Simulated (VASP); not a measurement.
Calculation: MS2 meta-GGA, VASP's PBE PAW potentials (set 64) (plane waves; VASP).

Input for VASP

**INCAR**
```
ALGO = Normal
EDIFF = 1E-6
EDIFFG = -0.01
ENCUT = 520
IBRION = 2
ISIF = 3
ISMEAR = 0
LASPH = .True.
LCHARG = .False.
LMAXMIX = 6
LMIXTAU = .True.
LREAL = .False.
LWAVE = .False.
METAGGA = MS2
NELM = 100
NSW = 60
PREC = Accurate
SIGMA = 0.05
SYSTEM = EuS
```

KPOINTS:
```
Automatic
0
Gamma
7 7 7
```

**POSCAR**
```
EuS
1.0
  0.0000000000   2.9850000000   2.9850000000
  2.9850000000   0.0000000000   2.9850000000
  2.9850000000   2.9850000000   0.0000000000
Eu S
1 1
Cart
  0.0000000000   0.0000000000   0.0000000000
  2.9850000000   2.9850000000   2.9850000000
```

POTCAR, in this order: Eu_2 S (PBE.64 set). Program: vasp_std.

The 4f electrons are frozen in the core of the lanthanide potential, so 4f levels, which can set the real gap, and their magnetism are missing. Energy and stress use the plane-wave basis of the starting cell.

Question: What does the run give for the energy per atom (σ→0), volume per atom?

Answer: 
```yaml
energy per atom (σ→0): -1.781 eV/atom
volume_per_atom: 24.53 Å³/atom
```

**OSZICAR**
```
...
DAV:   3    -0.356151905008E+01    0.39804E-04   -0.60788E-05   687   0.727E-02    0.353E-02
DAV:   4    -0.356152496452E+01   -0.59144E-05   -0.13231E-06   430   0.155E-02    0.273E-02
DAV:   5    -0.356152781943E+01   -0.28549E-05   -0.83997E-06   716   0.328E-02    0.611E-03
DAV:   6    -0.356153188454E+01   -0.40651E-05   -0.96713E-07   345   0.118E-02    0.425E-03
DAV:   7    -0.356153358299E+01   -0.16984E-05   -0.12878E-06   491   0.133E-02    0.210E-03
DAV:   8    -0.356153672252E+01   -0.31395E-05   -0.10634E-07   247   0.501E-03    0.661E-04
DAV:   9    -0.356153650015E+01    0.22237E-06   -0.33108E-08   247   0.409E-03
   4 F= -.35615365E+01 E0= -.35615365E+01  d E =-.580232E-01
```

The compound is EuS in the rock salt structure. This run relaxes it. Symmetry was kept, so distortions that lower it aren't found.
